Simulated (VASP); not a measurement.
Given:

```
SnSe2
1.0
    1.93632    -3.35380     0.00000
    1.93632     3.35380     0.00000
    0.00000     0.00000     6.89552
Sn Se
1 2
Direct
  0.00000   0.00000   0.00000
  0.33333   0.66667   0.23132
  0.66667   0.33333   0.76868
```

Computed with PBE GGA, VASP's PBE PAW potentials (set 64) (plane waves; VASP). Settings: 480 eV cut-off, 6×6×4 Γ-centred mesh, Gaussian smearing of 0.050 eV, potentials Sn_d Se.

Without a dispersion term in the relaxation, distances and binding between the weakly bound layers, chains or molecules are unreliable, and so is what depends on them. Unless said otherwise, spin-orbit coupling is left out, though it shifts the bands of the heavy elements here.

Each row applies one change to this cell, which was relaxed at other settings and keeps the small stress of the first row; at a fixed cut-off the stress holds a Pulay part, so it need not integrate to ΔE exactly. Stress is in GPa, positive when the cell is compressed; gaps are those on the k-mesh, and 0.00 means metallic.

| change | ΔE (meV/atom) | σxx | σyy | σzz | largest shear component, with its sign (GPa) | largest force (eV/Å) | gap (eV) |
|---|---|---|---|---|---|---|---|
| none | 0.0 | 0.12 | 0.12 | 0.01 | 0.00 | 0.005 | 0.69 |
| biaxial strain of -4.0 % in the xz plane | ? | ? | ? | ? | ? | ? | ? |
| atom 2 (Se) moved by 0.100 Å along z | 13.2 | -0.66 | -0.66 | -2.51 | 0.00 | 0.768 | 0.48 |
| atom 3 (Se) moved by 0.150 Å along x | 10.5 | 0.31 | 0.22 | 0.35 | 1.32 | 0.438 | 0.54 |
| isotropic strain of +4.0 % with the ions relaxed | 27.4 | -3.29 | -3.29 | -0.13 | 0.00 | 0.001 | 0.85 |
| isotropic strain of -3.0 % with the ions relaxed | 23.0 | 4.10 | 4.10 | 0.44 | 0.00 | 0.006 | 0.50 |
| atom 2 (Se) moved by 0.100 Å along y | 5.0 | 0.09 | 0.29 | 0.17 | -0.94 | 0.313 | 0.62 |
| shear strain γ_xz = +3.0 % | ? | ? | ? | ? | ? | ? | ? |

### Question
Complete the blanks.

### Answer

- shear strain γ_xz = +3.0 %, ΔE (meV/atom): 2.3
- shear strain γ_xz = +3.0 %, σxx: 0.17
- shear strain γ_xz = +3.0 %, σyy: 0.16
- shear strain γ_xz = +3.0 %, σzz: 0.08
- shear strain γ_xz = +3.0 %, largest shear component, with its sign (GPa): -0.84
- shear strain γ_xz = +3.0 %, largest force (eV/Å): 0.147
- shear strain γ_xz = +3.0 %, gap (eV): 0.63
- biaxial strain of -4.0 % in the xz plane, ΔE (meV/atom): 42.9
- biaxial strain of -4.0 % in the xz plane, σxx: 6.86
- biaxial strain of -4.0 % in the xz plane, σyy: 3.50
- biaxial strain of -4.0 % in the xz plane, σzz: 5.64
- biaxial strain of -4.0 % in the xz plane, largest shear component, with its sign (GPa): 0.37
- biaxial strain of -4.0 % in the xz plane, largest force (eV/Å): 0.898
- biaxial strain of -4.0 % in the xz plane, gap (eV): 0.70

Failed runs are left out, and for metals the shear rows, which the mesh's noise covers.

The compound is SnSe2 in the 1T layered structure.
